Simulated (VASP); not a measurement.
Given:

```xyz
4
Lattice="4.1219 0.0000 0.0000 0.0000 4.1219 0.0000 0.0000 0.0000 5.9057" Properties=species:S:1:pos:R:3 pbc="T T T"
Zn     2.0609     2.0609     2.9529
Cd     0.0000     4.1219     0.0000
Se     4.1219     2.0609     4.2892
Se     2.0609     4.1219     1.6165
```

Calculation: PBEsol GGA, VASP's PBE PAW potentials (set 64) (plane waves; VASP). Run with 400 eV cut-off, 6×6×4 Γ-centred mesh, tetrahedra with Blöchl corrections, potentials Zn Cd Se.

**Question.** Tabulate the total density of states (states/eV per cell) against energy (eV; zero at the valence-band maximum or, without a gap, the Fermi level).

**Answer.** 
```json
[
 {"E (eV)": "-9.91", "DOS (states/eV)": "0.00"},
 {"E (eV)": "-9.57", "DOS (states/eV)": "0.00"},
 {"E (eV)": "-9.24", "DOS (states/eV)": "0.00"},
 {"E (eV)": "-8.79", "DOS (states/eV)": "0.00"},
 {"E (eV)": "-8.46", "DOS (states/eV)": "0.00"},
 {"E (eV)": "-8.12", "DOS (states/eV)": "0.00"},
 {"E (eV)": "-7.79", "DOS (states/eV)": "19.4"},
 {"E (eV)": "-7.34", "DOS (states/eV)": "0.00"},
 {"E (eV)": "-7.01", "DOS (states/eV)": "0.00"},
 {"E (eV)": "-6.67", "DOS (states/eV)": "0.00"},
 {"E (eV)": "-6.34", "DOS (states/eV)": "17.0"},
 {"E (eV)": "-5.89", "DOS (states/eV)": "0.00"},
 {"E (eV)": "-5.56", "DOS (states/eV)": "0.00"},
 {"E (eV)": "-5.23", "DOS (states/eV)": "0.00"},
 {"E (eV)": "-4.89", "DOS (states/eV)": "0.76"},
 {"E (eV)": "-4.56", "DOS (states/eV)": "5.04"},
 {"E (eV)": "-4.11", "DOS (states/eV)": "2.30"},
 {"E (eV)": "-3.78", "DOS (states/eV)": "1.66"},
 {"E (eV)": "-3.44", "DOS (states/eV)": "0.97"},
 {"E (eV)": "-3.11", "DOS (states/eV)": "0.71"},
 {"E (eV)": "-2.66", "DOS (states/eV)": "2.81"},
 {"E (eV)": "-2.33", "DOS (states/eV)": "3.46"},
 {"E (eV)": "-1.99", "DOS (states/eV)": "3.51"},
 {"E (eV)": "-1.66", "DOS (states/eV)": "4.59"},
 {"E (eV)": "-1.21", "DOS (states/eV)": "3.17"},
 {"E (eV)": "-0.88", "DOS (states/eV)": "2.88"},
 {"E (eV)": "-0.54", "DOS (states/eV)": "2.10"},
 {"E (eV)": "-0.21", "DOS (states/eV)": "0.43"},
 {"E (eV)": "0.13", "DOS (states/eV)": "0.00"},
 {"E (eV)": "0.57", "DOS (states/eV)": "0.00"},
 {"E (eV)": "0.91", "DOS (states/eV)": "0.00"},
 {"E (eV)": "1.24", "DOS (states/eV)": "0.01"},
 {"E (eV)": "1.57", "DOS (states/eV)": "0.04"},
 {"E (eV)": "2.02", "DOS (states/eV)": "0.10"},
 {"E (eV)": "2.36", "DOS (states/eV)": "0.34"},
 {"E (eV)": "2.69", "DOS (states/eV)": "0.93"},
 {"E (eV)": "3.02", "DOS (states/eV)": "1.48"},
 {"E (eV)": "3.47", "DOS (states/eV)": "3.39"},
 {"E (eV)": "3.80", "DOS (states/eV)": "2.81"},
 {"E (eV)": "4.14", "DOS (states/eV)": "2.44"}
]
```
Within 2 eV below the valence-band maximum the largest weight inside VASP's projection spheres is Se p.

The structure comes from a computed database's ZnCdSe2 entry (P-4m2); how it stands against other phases isn't given here. It was relaxed first.
